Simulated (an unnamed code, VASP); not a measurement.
# AlGaP2: VASP beside the unnamed code, part 2 of 2

Aim: how closely do two programs agree when they are given the same cell, functional and k mesh? Of the first pair: The structure shown is the start of the unnamed-code relaxation below; VASP solves that cell, so the two are compared at the walk's first step.

VASP 6.6.1 and the unnamed code.

So far: The starting structure; the unnamed code: relaxation, PBE.

**3. VASP: single point, PBE, start cell, pair 1**

Level of this step: PBE; plane waves and PAW (Al, P, Ga_d) (VASP).

The same cell, functional, mesh and smearing now go to VASP, with its own data sets.

Lines of VASP's logs that name or quote its potential files are left out.

Contents of INCAR:

```
SYSTEM = AlGaP2
PREC = Accurate
ENCUT = 400
EDIFF = 1E-06
NELM = 120
ISMEAR = -1
SIGMA = 0.02
LREAL = .FALSE.
ALGO = Normal
GGA = PE
NBANDS = 68
LORBIT = 11
LWAVE = .FALSE.
LCHARG = .FALSE.
ISIF = 2
LASPH = .TRUE.
GGA_COMPAT = .FALSE.
EFERMI = MIDGAP
KPAR = 4
```

Contents of POSCAR:

```
AlGaP2
1.0
    3.8540860000      0.0000000000      0.0000000000
    0.0000000000      3.8540860000      0.0000000000
    0.0000000000      0.0000000000     21.8041000000
Al P Ga
4 8 4
Direct
    0.0000000000      0.0000000000      0.0000060080
    0.5000000000      0.5000000000      0.1250180470
    0.0000000000      0.0000000000      0.2500300860
    0.5000000000      0.5000000000      0.3750421251
    0.5000000000      0.0000000000      0.0625120275
    0.0000000000      0.5000000000      0.1875240665
    0.5000000000      0.0000000000      0.3125361056
    0.0000000000      0.5000000000      0.4375421366
    0.5000000000      0.0000000000      0.5625361056
    0.0000000000      0.5000000000      0.6875240666
    0.5000000000      0.0000000000      0.8125120276
    0.0000000000      0.5000000000      0.9375059966
    0.0000000000      0.0000000000      0.5000421250
    0.5000000000      0.5000000000      0.6250300860
    0.0000000000      0.0000000000      0.7500180470
    0.5000000000      0.5000000000      0.8750060080
```

Contents of KPOINTS:

```
Automatic mesh
0
Gamma
6 6 2
0 0 0
```

PAW data sets: Al, P and Ga_d (PBE family, release 64).

Run with:

```
mpirun -np 4 vasp_std
```

Numbers of over 12 decimals in the logs are rounded to 6 here.

The program printed:

```text
[banner, memory and clock lines left out]
running    4 mpi-ranks, on    1 nodes
 distrk:  each k-point on    1 cores,    4 groups
 distr:  one band on    1 cores,    1 groups

 POSCAR found type information on POSCAR AlP Ga
 POSCAR found :  3 types and      16 ions
 LDA part: xc-table for (Slater+PW92), standard interpolation
 POSCAR, INCAR and KPOINTS ok, starting setup
 FFT: planning ... GRIDC
 FFT: planning ... GRID_SOFT
 FFT: planning ... GRID
 WAVECAR not read
 entering main loop
       N       E                     dE             d eps       ncg     rms          rms(c)
DAV:   1     0.810009253323E+03    0.81001E+03   -0.36244E+04  2788   0.153E+03
DAV:   2     0.653073562901E+02   -0.74470E+03   -0.70802E+03  3120   0.433E+02
DAV:   3    -0.699298822946E+02   -0.13524E+03   -0.12886E+03  3228   0.146E+02
DAV:   4    -0.799745690301E+02   -0.10045E+02   -0.99399E+01  3544   0.408E+01
DAV:   5    -0.803901662004E+02   -0.41560E+00   -0.41446E+00  4016   0.807E+00    0.125E+01
DAV:   6    -0.781317088315E+02    0.22585E+01   -0.40971E+00  3848   0.138E+01    0.782E+00
DAV:   7    -0.779138126434E+02    0.21790E+00   -0.29659E+00  3252   0.491E+00    0.283E+00
DAV:   8    -0.778867113071E+02    0.27101E-01   -0.36536E-01  3608   0.441E+00    0.892E-01
DAV:   9    -0.778890358588E+02   -0.23246E-02   -0.46089E-02  3420   0.209E+00    0.221E-01
DAV:  10    -0.778894533537E+02   -0.41749E-03   -0.73065E-03  3348   0.101E+00    0.111E-01
DAV:  11    -0.778899535455E+02   -0.50019E-03   -0.16244E-03  3692   0.221E-01    0.493E-02
DAV:  12    -0.778901095002E+02   -0.15595E-03   -0.23640E-04  3188   0.133E-01    0.216E-02
DAV:  13    -0.778901225292E+02   -0.13029E-04   -0.41784E-05  3588   0.666E-02    0.151E-02
DAV:  14    -0.778901299257E+02   -0.73964E-05   -0.22994E-05  3112   0.375E-02    0.887E-03
DAV:  15    -0.778901294275E+02    0.49812E-06   -0.30803E-06  2632   0.210E-02
   1 F= -.77890129E+02 E0= -.77890129E+02  d E =-.517319E-16
```

From OUTCAR (step 3):

```text
ion  position               nearest neighbor table
   1  0.000  0.000  0.000-  12 2.36  12 2.36   5 2.36   5 2.36
   2  0.500  0.500  0.125-   5 2.36   5 2.36   6 2.36   6 2.36
   3  0.000  0.000  0.250-   6 2.36   6 2.36   7 2.36   7 2.36
   4  0.500  0.500  0.375-   8 2.36   8 2.36   7 2.36   7 2.36
   5  0.500  0.000  0.063-   1 2.36   2 2.36   2 2.36   1 2.36
   6  0.000  0.500  0.188-   3 2.36   3 2.36   2 2.36   2 2.36
   7  0.500  0.000  0.313-   4 2.36   4 2.36   3 2.36   3 2.36
   8  0.000  0.500  0.438-  13 2.36  13 2.36   4 2.36   4 2.36
   9  0.500  0.000  0.563-  14 2.36  14 2.36  13 2.36  13 2.36
  10  0.000  0.500  0.688-  15 2.36  15 2.36  14 2.36  14 2.36
  11  0.500  0.000  0.813-  16 2.36  16 2.36  15 2.36  15 2.36
  12  0.000  0.500  0.938-  16 2.36  16 2.36   1 2.36   1 2.36
  13  0.000  0.000  0.500-   9 2.36   9 2.36   8 2.36   8 2.36
  14  0.500  0.500  0.625-   9 2.36   9 2.36  10 2.36  10 2.36
  15  0.000  0.000  0.750-  10 2.36  10 2.36  11 2.36  11 2.36
  16  0.500  0.500  0.875-  11 2.36  11 2.36  12 2.36  12 2.36

  LATTYP: Found a simple tetragonal cell.
 ALAT       =     3.8540860000
 C/A-ratio  =     5.6573984078

 Subroutine GETGRP returns: Found  8 space group operations
 (whereof  4 operations were pure point group operations)

The static configuration has the point symmetry C_2v.
 The point group associated with its full space group is D_2d.

 Found     20 irreducible k-points:

   k-points           NKPTS =     20   k-points in BZ     NKDIM =     20   number of bands    NBANDS=     68

   dimension x,y,z NGX =    28 NGY =   28 NGZ =  144
   dimension x,y,z NGXF=    56 NGYF=   56 NGZF=  288

   ENCUT  =  400.0 eV  29.40 Ry    5.42 a.u.   6.29  6.29 35.56*2*pi/ulx,y,z

   NELECT =     104.0000    total number of electrons

 k-points in reciprocal lattice and weights: Automatic mesh
   0.00000000  0.00000000  0.00000000       0.014
   0.16666667  0.00000000  0.00000000       0.056
   0.33333333  0.00000000  0.00000000       0.056
   0.50000000  0.00000000  0.00000000       0.028
   0.16666667  0.16666667  0.00000000       0.056
   0.33333333  0.16666667  0.00000000       0.111
   0.50000000  0.16666667  0.00000000       0.056
   0.33333333  0.33333333  0.00000000       0.056
   0.50000000  0.33333333  0.00000000       0.056
[...]
0.50000000  0.33333333  0.50000000       0.056
   0.50000000  0.50000000  0.50000000       0.014

 average (electrostatic) potential at core
       1 -75.1927       2 -75.2373       3 -75.2373       4 -75.1927       5 -82.7609
       6 -82.7617       7 -82.7609       8 -82.9459       9 -83.1567      10 -83.1557
      11 -83.1567      12 -82.9459      13 -65.1639      14 -65.1374      15 -65.1374
      16 -65.1639

 E-fermi :   5.4055

 k-point     1 :       0.0000    0.0000    0.0000
  band No.  band energies     occupation
    ...
     48       4.0971      2.00000
     49       4.0971      2.00000
     50       4.6611      2.00000
     51       4.7060      2.00000
     52       4.7060      2.00000
     53       6.1076      0.00000
     54       6.4456      0.00000
     55       6.5745      0.00000
     56       6.7961      0.00000
     57       7.0299      0.00000
    ...

 k-point     2 :       0.1667    0.0000    0.0000
  band No.  band energies     occupation
    ...
     48       4.0335      2.00000
     49       4.1144      2.00000
     50       4.2700      2.00000
     51       4.3245      2.00000
     52       4.6231      2.00000
     53       6.6037      0.00000
     54       6.9755      0.00000
     55       7.0361      0.00000
     56       7.4695      0.00000
     57       7.5099      0.00000
    ...

 k-point     3 :       0.3333    0.0000    0.0000
  band No.  band energies     occupation
    ...
     48       3.7161      2.00000
     49       3.7310      2.00000
     50       3.9623      2.00000
     51       4.0431      2.00000
     52       4.2951      2.00000
     53       7.0618      0.00000
     54       7.2210      0.00000
     55       7.3017      0.00000
     56       7.3691      0.00000
     57       7.5647      0.00000
    ...

  Total        5.1145000      5.1145000      4.8114347      0.0000000      0.0000000      0.0000000
  in kB       25.3007152     25.3007152     23.8014934      0.0000000      0.0000000      0.0000000
  external PRESSURE =      24.8009746 kB  Pullay stress =       0.0000000 kB

  energy-cutoff  :      400.00
  volume of cell :      323.88
      direct lattice vectors                 reciprocal lattice vectors
     3.854086000  0.000000000  0.000000000     0.259464890  0.000000000  0.000000000
     0.000000000  3.854086000  0.000000000     0.000000000  0.259464890  0.000000000
     0.000000000  0.000000000 21.804100000     0.000000000  0.000000000  0.045862934

 POSITION                                       TOTAL-FORCE (eV/Angst)
 -----------------------------------------------------------------------------------
      0.00000      0.00000      0.00013         0.000000      0.000000     -0.034474
      1.92704      1.92704      2.72591         0.000000      0.000000     -0.001386
      0.00000      0.00000      5.45168         0.000000      0.000000      0.001386
      1.92704      1.92704      8.17746         0.000000      0.000000      0.034474
      1.92704      0.00000      1.36302         0.000000      0.000000     -0.007630
      0.00000      1.92704      4.08879         0.000000      0.000000      0.000000
      1.92704      0.00000      6.81457         0.000000      0.000000      0.007630
      0.00000      1.92704      9.54021         0.000000      0.000000     -0.068727
      1.92704      0.00000     12.26559         0.000000      0.000000      0.009076
      0.00000      1.92704     14.99084         0.000000      0.000000      0.000000
      1.92704      0.00000     17.71609         0.000000      0.000000     -0.009076
      0.00000      1.92704     20.44147         0.000000      0.000000      0.068727
      0.00000      0.00000     10.90297         0.000000      0.000000      0.035921
      1.92704      1.92704     13.62822         0.000000      0.000000     -0.002074
      0.00000      0.00000     16.35347         0.000000      0.000000      0.002074
      1.92704      1.92704     19.07872         0.000000      0.000000     -0.035921
 -----------------------------------------------------------------------------------
    total drift:                                0.000000      0.000000     -0.000038

  FREE ENERGIE OF THE ION-ELECTRON SYSTEM (eV)
  ---------------------------------------------------
  free  energy   TOTEN  =       -77.8901294275 eV

  energy  without entropy=      -77.8901294275  energy(sigma->0) =      -77.89012943

 total charge
# of ion       s       p       d       tot
------------------------------------------
    1        0.397   0.390   0.000   0.786
    2        0.396   0.388   0.000   0.784
    3        0.396   0.388   0.000   0.784
    4        0.397   0.390   0.000   0.786
    5        1.010   1.601   0.000   2.611
    6        1.010   1.601   0.000   2.611
    7        1.010   1.601   0.000   2.611
    8        1.015   1.564   0.000   2.578
    9        1.020   1.525   0.000   2.546
   10        1.020   1.525   0.000   2.546
   11        1.020   1.525   0.000   2.546
   12        1.015   1.564   0.000   2.578
   13        0.859   0.846  10.013  11.718
   14        0.861   0.849  10.012  11.723
   15        0.861   0.849  10.012  11.723
   16        0.859   0.846  10.013  11.718
--------------------------------------------------
tot         13.146  17.451  40.050  70.647

[... 3 further parts left out ...]
```

The run ends at a pressure of 2.48 GPa, with forces up to 0.069 eV/Å.

**4. Differences**

Known differences besides the potentials themselves: the cutoff is 420 eV in the unnamed code and 400 eV in VASP. Total energies have different zeros and are not compared.

The largest component of a force difference here is 6 meV/Å.

**5. The unnamed code: relaxation, PBE**

This run makes the geometry at which the two programs are then compared. The cell compared in this pair holds 329.98 Å³, against 323.88 Å³ for the pair before.

The structure compared here is the end of the unnamed-code relaxation.

This is the run of step 2 again, met here at its other cell.

**6. VASP: single point, PBE, cell relaxed in part, pair 2**

The same cell, functional, mesh and smearing now go to VASP, with its own data sets.

Edit INCAR of step 3 so:

```diff
@@ -2,3 +2,3 @@
 PREC = Accurate
-ENCUT = 400
+ENCUT = 500
 EDIFF = 1E-06
```

Contents of POSCAR:

```
AlGaP2
1.0
    3.8540855109      0.0000000000      0.0000000000
    0.0000000000      3.8540855109      0.0000000000
    0.0000000000      0.0000000000     22.2151901769
Al P Ga
4 8 4
Direct
    0.0000000000      0.0000000000      0.9998312710
    0.5000000000      0.5000000000      0.1249535394
    0.0000000000      0.0000000000      0.2500946167
    0.5000000000      0.5000000000      0.3752168851
    0.5000000000      0.0000000000      0.0623818188
    0.0000000000      0.5000000000      0.1875240781
    0.5000000000      0.0000000000      0.3126663373
    0.0000000000      0.5000000000      0.4375184372
    0.5000000000      0.0000000000      0.5626656024
    0.0000000000      0.5000000000      0.6875240780
    0.5000000000      0.0000000000      0.8123825537
    0.0000000000      0.5000000000      0.9375297189
    0.0000000000      0.0000000000      0.5002204657
    0.5000000000      0.5000000000      0.6250853429
    0.0000000000      0.0000000000      0.7499628132
    0.5000000000      0.5000000000      0.8748276904
```

KPOINTS is that of step 3.

Run with:

```
mpirun -np 4 vasp_std
```

The program printed:

```text
[... set-up lines as in an earlier step ...]
 entering main loop
       N       E                     dE             d eps       ncg     rms          rms(c)
DAV:   1     0.899097007980E+03    0.89910E+03   -0.41035E+04  2880   0.174E+03
DAV:   2     0.861957982271E+02   -0.81290E+03   -0.77341E+03  3016   0.499E+02
DAV:   3    -0.677073444142E+02   -0.15390E+03   -0.14614E+03  3272   0.161E+02
DAV:   4    -0.798929614358E+02   -0.12186E+02   -0.12068E+02  3536   0.453E+01
[...]
DAV:  13    -0.779432944501E+02   -0.10449E-04   -0.44534E-05  3596   0.678E-02    0.161E-02
DAV:  14    -0.779433015664E+02   -0.71162E-05   -0.20084E-05  3132   0.383E-02    0.773E-03
DAV:  15    -0.779433011676E+02    0.39872E-06   -0.39250E-06  2712   0.251E-02
   1 F= -.77943301E+02 E0= -.77943301E+02  d E =-.157619E-16
```

From OUTCAR (step 6):

```text
  Total        2.9452964      2.9452964     -0.1078891      0.0000000      0.0000000      0.0000000
  in kB       14.3003566     14.3003566     -0.5238361      0.0000000      0.0000000      0.0000000
  external PRESSURE =       9.3589590 kB  Pullay stress =       0.0000000 kB

 POSITION                                       TOTAL-FORCE (eV/Angst)
 -----------------------------------------------------------------------------------
      0.00000      0.00000     22.21144         0.000000      0.000000      0.000161
      1.92704      1.92704      2.77587         0.000000      0.000000     -0.000710
      0.00000      0.00000      5.55590         0.000000      0.000000      0.000710
      1.92704      1.92704      8.33551         0.000000      0.000000     -0.000161
      1.92704      0.00000      1.38582         0.000000      0.000000      0.000696
      0.00000      1.92704      4.16588         0.000000      0.000000      0.000000
      1.92704      0.00000      6.94594         0.000000      0.000000     -0.000696
      0.00000      1.92704      9.71956         0.000000      0.000000     -0.007474
      1.92704      0.00000     12.49972         0.000000      0.000000     -0.001063
      0.00000      1.92704     15.27348         0.000000      0.000000      0.000000
      1.92704      0.00000     18.04723         0.000000      0.000000      0.001063
      0.00000      1.92704     20.82740         0.000000      0.000000      0.007474
      0.00000      0.00000     11.11249         0.000000      0.000000      0.000976
      1.92704      1.92704     13.88639         0.000000      0.000000      0.000612
      0.00000      0.00000     16.66057         0.000000      0.000000     -0.000612
      1.92704      1.92704     19.43446         0.000000      0.000000     -0.000976
 -----------------------------------------------------------------------------------
    total drift:                                0.000000      0.000000      0.000115

  FREE ENERGIE OF THE ION-ELECTRON SYSTEM (eV)
  ---------------------------------------------------
  free  energy   TOTEN  =       -77.9433011676 eV

  energy  without entropy=      -77.9433011676  energy(sigma->0) =      -77.94330117

[... 1 part as in an earlier step ...]

[... 2 further parts left out ...]
[key lines of the parts left out:]
E-fermi :   5.2734
```

The run ends at a pressure of 0.94 GPa, with forces up to 0.0075 eV/Å.

**7. Differences**

What differs besides the data sets and the points named for the pairs above, as far as they apply: the cutoff is 420 eV in the unnamed code and 500 eV in VASP; the unnamed code's pressure holds a Pulay correction, VASP's none. Total energies have different zeros and are not compared.

The two programs side by side:

```csv
quantity,unnamed code,VASP,difference
pressure (GPa),1.00,0.94,+0.07
gap on the k mesh (eV),1.439,1.439,0.000
```

The largest component of a force difference here is 6 meV/Å. A gap on the mesh is an upper bound, since the band edges may lie between its points.

**8. Results**

```
r.m.s. force difference (single point, PBE, start cell, pair 1)                   : 1.2 meV/Å
difference in gap on the k mesh (single point, PBE, cell relaxed in part, pair 2) : 1.6e-4 eV
```

What this shows: The r.m.s. force difference is 1.2 meV/Å (single point, PBE, start cell, pair 1), within the 12 meV/Å picked in this series as the mark of a large difference. How closely two codes agree says nothing of how well the functional describes the real material.

[Lines on the potential files, build, host, timing and source positions are cut from VASP's logs without a mark.]

[Logs are printed without paths, hosts, clocks, repeated set-up lines and the standing remarks that a program may print on its own settings, such as how far it seeks lower states.]

[Hosts, paths, dates, database ids (printed as entryN), source tags and the programs' standing remarks are cut or masked in the printed files.]

[VASP runs that did not converge can be left out without a line of their own.]
